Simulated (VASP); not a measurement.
Input of a VASP 6.6.1 run:

The input INCAR:

```
PREC     = Accurate       # precision mode
ENCUT    = 520            # plane-wave cutoff, eV
EDIFF    = 1E-6           # SCF threshold, eV
ISMEAR   = 0              # smearing method
SIGMA    = 0.05           # smearing width, eV
LREAL    = False          # projectors in reciprocal space
LASPH    = True           # aspherical terms in the spheres
NELM     = 100            # most SCF steps
ALGO     = Normal         # electronic algorithm
ISIF     = 2              # what is computed and relaxed
LWAVE    = False          # write WAVECAR
LCHARG   = True           # write CHGCAR
ISPIN    = 2              # spin polarisation
MAGMOM   = 3 -3 0 0 0 0   # initial moments
LORBIT   = 11             # projections on sites
LMAXMIX  = 4              # l up to which the mixer works
LDAU     = True           # DFT+U
LDAUTYPE = 2            
LDAUL    = 2 -1           # shell
LDAUU    = 7 0            # U, eV
LDAUJ    = 0 0          
LDAUPRINT= 1            
GGA      = PE             # functional
LELF     = True           # ELF
LVHAR    = True
```

File KPOINTS:

```
regular mesh
0
Gamma
  6 6 3
```

The input POSCAR:

```
CrTe2
1.0
    1.9982093500      1.1536667000      6.0413394200
   -1.9982093500      1.1536667000      6.0413394200
    0.0000000000     -4.6146668200     12.0826788400
Cr Te
2 4
Direct
    0.0000000000      0.0000000000      0.0000000000
    0.0000000000      0.0000000000      0.5000000000
    0.2520000000      0.2520000000      0.1260000000
    0.2520000000      0.2520000000      0.6260000000
    0.7480000000      0.7480000000      0.3740000000
    0.7480000000      0.7480000000      0.8740000000
```

Potentials or basis: VASP PAW PBE potentials, release 64 (Cr_pv, Te).

Command:

```console
$ cat potpaw_PBE.64/Cr_pv/POTCAR potpaw_PBE.64/Te/POTCAR > POTCAR
$ mpirun -np 1 vasp_std > vasp.out
```

Predict the site moments.

Cr +3.77, -3.77; Te -0.09, +0.09 μB.

Predict the band gap on the k mesh.

none (metal or under the smearing width).

Stress tensor (GPa, compression positive):
```
3.86 0.00 0.00
0.00 4.24 0.16
0.00 0.16 4.72
```

Caveat: the U is typed as a test and isn't derived for this compound. The run has no spin-orbit coupling, so splittings on Te are missing.

Cost: the PBE+U single point behind this (6 atoms in its input) needed 9.7 min on one MPI rank of Intel Xeon 6975P-C (Granite Rapids). The host was shared with other jobs.
